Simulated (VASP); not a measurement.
VASP runs on Bi$_{2}$Se$_{3}$ (space group Pnma) share one base input (LDA (Ceperley-Alder, Perdew-Zunger), plane waves, VASP's LDA PAW potentials (set 64)) and change the settings named in each case.

### POSCAR
```
Bi2Se3
1
   12.2961880000     0.0000000000     0.0000000000
    0.0000000000     4.1590200000     0.0000000000
    0.0000000000     0.0000000000    11.6676730000
Bi Se
8 12
Direct
  0.8492100000   0.2500000000   0.9621300000
  0.1507900000   0.7500000000   0.0378700000
  0.6507900000   0.7500000000   0.4621300000
  0.3492100000   0.2500000000   0.5378700000
  0.5187900000   0.2500000000   0.1705200000
  0.4812100000   0.7500000000   0.8294800000
  0.9812100000   0.7500000000   0.6705200000
  0.0187900000   0.2500000000   0.3294800000
  0.7118300000   0.2500000000   0.3047600000
  0.2881700000   0.7500000000   0.6952400000
  0.7881700000   0.7500000000   0.8047600000
  0.2118300000   0.2500000000   0.1952400000
  0.3751100000   0.2500000000   0.9479600000
  0.6248900000   0.7500000000   0.0520400000
  0.1248900000   0.7500000000   0.4479600000
  0.8751100000   0.2500000000   0.5520400000
  0.0525000000   0.2500000000   0.8671000000
  0.9475000000   0.7500000000   0.1329000000
  0.4475000000   0.7500000000   0.3671000000
  0.5525000000   0.2500000000   0.6329000000
```

**KPOINTS**
```
Regular mesh
0
gamma
 1 3 2
0 0 0
```

**INCAR**
```
SYSTEM = Bi2Se3
PREC = Accurate; ENCUT = 300; LREAL = Auto
LASPH = .TRUE.
EDIFF = 1E-6; NELM = 100; ALGO = Normal
LMAXMIX = 4
ISMEAR = 0; SIGMA = 0.01
ISIF = 2
LWAVE = .FALSE.; LCHARG = .FALSE.
```

POTCAR, in this order: Bi_d Se (LDA.64 set). Program: vasp_std.

```
change                                                                                                        E(σ→0) (eV/atom)  pressure (GPa)  largest force (eV/Å)  −TS (eV)
------------------------------------------------------------------------------------------------------------  ----------------  --------------  --------------------  --------
base run                                                                                                               -4.6389           -3.66                 0.245    0.0000
EDIFF = 1E-09, ENCUT = 420, KPOINTS 2×5×3 Γ-centred mesh                                                               -4.6368      (withheld)            (withheld)    0.0000
EDIFF = 1E-03, ENCUT = 150, GGA = PS, SIGMA = 0.5, KPOINTS 8×8×8 Γ-centred mesh, POTCAR Bi_d Se (PBE.64 set)           -1.9846         -140.54                 0.405   -0.1383
ENCUT = 240, GGA = PS, KPOINTS 6×6×6 Γ-centred mesh, POTCAR Bi_d Se (PBE.64 set)                                       -4.3761           -2.77                 0.086    0.0000
ENCUT = 180, GGA = PS, KPOINTS 3×3×3 Γ-centred mesh, POTCAR Bi_d Se (PBE.64 set)                                       -4.0935          -35.01                 0.125    0.0000
ENCUT = 150, ISMEAR = 1, SIGMA = 0.5, KPOINTS 2×2×2 Γ-centred mesh                                                     -2.1182         -144.73                 0.564    0.3352
```

Problem. Fill in the missing entries.

Solution. 
- EDIFF = 1E-09, ENCUT = 420, KPOINTS 2×5×3 Γ-centred mesh, pressure (GPa): -3.43
- EDIFF = 1E-09, ENCUT = 420, KPOINTS 2×5×3 Γ-centred mesh, largest force (eV/Å): 0.155

Energies of different potentials or functionals have different zeros.  Unless said otherwise, spin-orbit coupling is left out, though it shifts the bands of the heavy elements here. At 300 eV the pressure can carry a Pulay error. At 150 and 180 eV the basis is far too small: the huge negative pressures there are mostly Pulay error, not a real tension in the crystal, and the energies are unconverged too.

Left out are runs that ran out of time, are held back, or changed the cell or the kind of run, fixed moments of cells without a moment, rows past the twelfth, gaps on odd meshes, pressures of charged cells and columns that move by less than the noise.

The structure comes from a computed database's Bi2Se3 entry; how it stands against other phases isn't given here. The cell was not relaxed at this level, forces remain on its atoms, its lattice was scaled by up to 2.5 %.
